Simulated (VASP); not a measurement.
These are PBE GGA, VASP's PBE PAW potentials (set 64) (plane waves; VASP) values and carry that method's errors.

VASP input:

### INCAR
```
# general
SYSTEM  = MgSe
PREC    = Accurate
ENCUT   = 300
LREAL   = .False.
LASPH   = .True.

# electronic loop
EDIFF   = 1E-6
NELM    = 100
ALGO    = Normal
LMAXMIX = 4

# smearing
ISMEAR  = -1
SIGMA   = 0.01

# functional
GGA     = PE

# ions
ISIF    = 2

# output
LWAVE   = .False.
LCHARG  = .False.
```

KPOINTS:
```
Automatic mesh
0
Gamma
8 8 8
0 0 0
```

File POSCAR:
```
MgSe
1
    0.0000000000     2.7300000000     2.7300000000
    2.7300000000     0.0000000000     2.7300000000
    2.7300000000     2.7300000000     0.0000000000
Mg Se
1 1
Direct
  0.0000000000   0.0000000000   0.0000000000
  0.5000000000   0.5000000000   0.5000000000
```

POTCAR, in this order: Mg Se (PBE.64 set). Program: vasp_std.

What VASP printed:

**OSZICAR**
```
       N       E                     dE             d eps       ncg     rms          rms(c)
DAV:   1     0.159555300074E+02    0.15956E+02   -0.27232E+03   488   0.497E+02
DAV:   2    -0.718349516352E+01   -0.23139E+02   -0.21775E+02   608   0.872E+01
DAV:   3    -0.778380137219E+01   -0.60031E+00   -0.60031E+00   560   0.193E+01
DAV:   4    -0.778535508230E+01   -0.15537E-02   -0.15537E-02   720   0.106E+00
DAV:   5    -0.778535609933E+01   -0.10170E-05   -0.10173E-05   568   0.236E-02    0.299E+00
DAV:   6    -0.752794996542E+01    0.25741E+00   -0.54181E-01   528   0.345E+00    0.192E+00
DAV:   7    -0.748524545951E+01    0.42705E-01   -0.22944E-01   584   0.239E+00    0.950E-01
DAV:   8    -0.748484934066E+01    0.39612E-03   -0.89489E-03   536   0.673E-01    0.206E-01
DAV:   9    -0.748482292094E+01    0.26420E-04   -0.11063E-04   664   0.771E-02    0.123E-01
DAV:  10    -0.748484454946E+01   -0.21629E-04   -0.15291E-04   592   0.697E-02    0.262E-02
DAV:  11    -0.748483932120E+01    0.52283E-05   -0.21169E-05   520   0.224E-02    0.102E-02
DAV:  12    -0.748483931426E+01    0.69415E-08   -0.21446E-06   408   0.848E-03
   1 F= -.74848393E+01 E0= -.74848393E+01  d E =-.156599E-13
```

File OUTCAR:
```
------------------------ aborting loop because EDIFF is reached ----------------------------------------
  FORCE on cell =-STRESS in cart. coord.  units (eV):
  Direction    XX          YY          ZZ          XY          YZ          ZX
  --------------------------------------------------------------------------------------
  Total        0.3978731      0.3978731      0.3978731     -0.0000000      0.0000000      0.0000000
  in kB       15.6652451     15.6652451     15.6652451     -0.0000000      0.0000000      0.0000000
  external PRESSURE =      15.6652451 kB  Pullay stress =       0.0000000 kB
  volume of cell :       40.69
      direct lattice vectors                 reciprocal lattice vectors
     0.000000000  2.730000000  2.730000000    -0.183150183  0.183150183  0.183150183
     2.730000000  0.000000000  2.730000000     0.183150183 -0.183150183  0.183150183
     2.730000000  2.730000000  0.000000000     0.183150183  0.183150183 -0.183150183
 POSITION                                       TOTAL-FORCE (eV/Angst)
 -----------------------------------------------------------------------------------
      0.00000      0.00000      0.00000         0.000000     -0.000000      0.000000
      2.73000      2.73000      2.73000        -0.000000      0.000000     -0.000000
 -----------------------------------------------------------------------------------
    total drift:                               -0.000000     -0.000000      0.000000
  FREE ENERGIE OF THE ION-ELECTRON SYSTEM (eV)
  ---------------------------------------------------
  free  energy   TOTEN  =        -7.4848393143 eV

  energy  without entropy=       -7.4848393143  energy(sigma->0) =       -7.48483931
```
(Selected blocks of OUTCAR.)

The structure is a typed MgSe crystal (Fm-3m). The cell was not relaxed at this level.
